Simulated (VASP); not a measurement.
# VASP 6.6.1 run: BaTe

INCAR

```
ISMEAR = -1
IBRION = -1
SIGMA = 0.02
LCHARG = .FALSE.
METAGGA = MBJ
LWAVE = .FALSE.
LASPH = .TRUE.
EDIFF = 1E-7
LREAL = .FALSE.
ALGO = Damped
NBANDS = 15
PREC = Accurate
NELM = 120
ISIF = 2
TIME = 0.5
ENCUT = 520
NSW = 0
```

KPOINTS

```
KPOINTS created by Atomic Simulation Environment
0
Gamma
4 4 4
0 0 0
```

POSCAR

```
Ba Te
 1.0000000000000000
     0.0000000000000000    4.0906872238999998    4.0906872238999998
     4.0906872238999998    0.0000000000000000    4.0906872238999998
     4.0906872238999998    4.0906872238999998    0.0000000000000000
 Ba  Te
   1   1
Cartesian
  0.0000000000000000  0.0000000000000000  0.0000000000000000
  2.0453436119499999  2.0453436119499999  2.0453436119499999
```

The recommended PBE PAW datasets give the neutral cell 16 valence electrons.

Command

```
mpirun -np 1 vasp_std
```

Problem. Predict the outcome of this run.

Solution. VASP stopped with an error.

OSZICAR

```
N       E                     dE             d eps       ncg     rms           ort
DAV:   1     0.891243476850E+03    0.89124E+03   -0.58026E+03   120   0.892E+02
DAV:   2     0.760051419819E+03   -0.13119E+03   -0.11791E+03   120   0.204E+02
DAV:   3     0.723625776905E+03   -0.36426E+02   -0.34172E+02   120   0.122E+02
DAV:   4     0.715966317864E+03   -0.76595E+01   -0.73519E+01   120   0.619E+01
DAV:   5     0.713881713053E+03   -0.20846E+01   -0.20017E+01   120   0.283E+01
SDA:   6     0.716603128287E+03    0.27214E+01   -0.38080E+01   120   0.762E+01   0.000E+00
DMP:   7     0.715164032645E+03   -0.14391E+01   -0.12186E+01   120   0.263E+01  -0.575E+00
DMP:   8     0.715236071824E+03    0.72039E-01   -0.47863E+00   120   0.875E+00   0.248E+00
DMP:   9     0.715475514799E+03    0.23944E+00   -0.20688E+00   120   0.391E+00   0.688E-01
DMP:  10     0.715599190080E+03    0.12368E+00   -0.62311E-01   120   0.100E+00   0.736E-01
...
DMP:  25     0.728390325841E+03   -0.28930E+01   -0.11496E+02   120   0.222E+02   0.250E+01
DMP:  26     0.732771540979E+03    0.43812E+01   -0.68277E+00   120   0.375E+01  -0.716E+01
DMP:  27     0.732257727542E+03   -0.51381E+00   -0.46116E+03   120   0.924E+03  -0.374E+01
DMP:  28     0.856476996869E+03    0.12422E+03   -0.84500E+02   120   0.267E+03  -0.293E+03
DMP:  29     0.806603722163E+03   -0.49873E+02   -0.65478E+02   120   0.106E+03   0.753E+02
DMP:  30     0.763975464755E+03   -0.42628E+02   -0.22886E+02   120   0.435E+02   0.679E+01
DMP:  31     0.756058338654E+03   -0.79171E+01   -0.42531E+03   120   0.852E+03  -0.383E+01
DMP:  32     0.880668484536E+03    0.12461E+03   -0.97532E+02   120   0.297E+03  -0.305E+03
DMP:  33     0.836170908280E+03   -0.44498E+02   -0.13721E+03   120   0.253E+03   0.628E+02
DMP:  34     0.759305257796E+03   -0.76866E+02   -0.26173E+02   120   0.599E+02  -0.226E+02
```

Standard output (part)

```
POSCAR found type information on POSCAR BaTe
 POSCAR found :  2 types and       2 ions
 LDA part: xc-table for (None), standard interpolation
 POSCAR, INCAR and KPOINTS ok, starting setup
 WAVECAR not read
 entering main loop
|     EEEEEEE  RRRRRR   RRRRRR   OOOOOOO  RRRRRR      ###     ###     ###     |
|     E        R     R  R     R  O     O  R     R     ###     ###     ###     |
|     E        R     R  R     R  O     O  R     R     ###     ###     ###     |
|     EEEEE    RRRRRR   RRRRRR   O     O  RRRRRR       #       #       #      |
|     E        R    R   R    R   O     O  R    R      ###     ###     ###     |
|     EEEEEEE  R     R  R     R  OOOOOOO  R     R     ###     ###     ###     |
|       ---->  I REFUSE TO CONTINUE WITH THIS SICK JOB ... BYE!!! <----       |
```

The VASP run behind this (2 atoms in its input) lasted 2.1 min of wall time on one MPI rank of Intel Xeon Platinum 8488C. The host was shared with other jobs.
